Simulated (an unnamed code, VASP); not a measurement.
## BiP: VASP beside the unnamed code

```
Bi P
1.0
     4.04503    0.00000    0.00000
    -2.02251    3.50310    0.00000
     0.00000    0.00000   16.00000
Bi P
1 1
Direct
  0.00000 0.00000 0.54235
  0.66667 0.33333 0.45765
```

Change from the starting cell: species swapped into a sheet of the SnP type.

Alike in both runs: task single point; functional PBE; k mesh 6 × 6 × 1; occupations gaussian, width 0.1 eV; no spin polarisation.

|  | VASP | unnamed code |
| --- | --- | --- |
| version | VASP 6.6.1 | unnamed code |
| potentials or method | VASP PAW PBE potentials, release 64 (Bi_d, P) | scalar-relativistic, plane waves, PAW |
| plane-wave cutoff (eV) | 520 | 420 |
| valence electrons in the cell | 20 | 20 |

The unnamed code gave:

* gap on the k mesh at the Fermi level (eV): 0.62
* least direct gap on the mesh (eV): 0.62
* rms of the force components (eV/Å): 0.310

Task: Estimate VASP's values.

Result: gap on the k mesh at the Fermi level (eV): 0.61; least direct gap on the mesh (eV): 0.61; rms of the force components (eV/Å): 0.313.

Atom by atom the forces differ by 0.003 eV/Å (rms over components). The functional is the same, so the differences come from potentials, cutoffs and numerics. The unnamed code warned: «slab_cell_height_set».

Caveats: spin-orbit coupling is left out, which as a rule narrows the gap of such compounds by several tenths of an eV.

How long it took:

- unnamed code: 3.3 s of wall time on 1 thread of an Arm Neoverse V2, started by `dft run input.yaml --threads 1 --pin off --max-ram 2048MiB --backend cpu --events-out ev --progress --plain --runs-dir out`.

Each run was timed once on a host shared with other jobs, which can slow it. A time includes anything else that the run computed. The unnamed code was a development build.
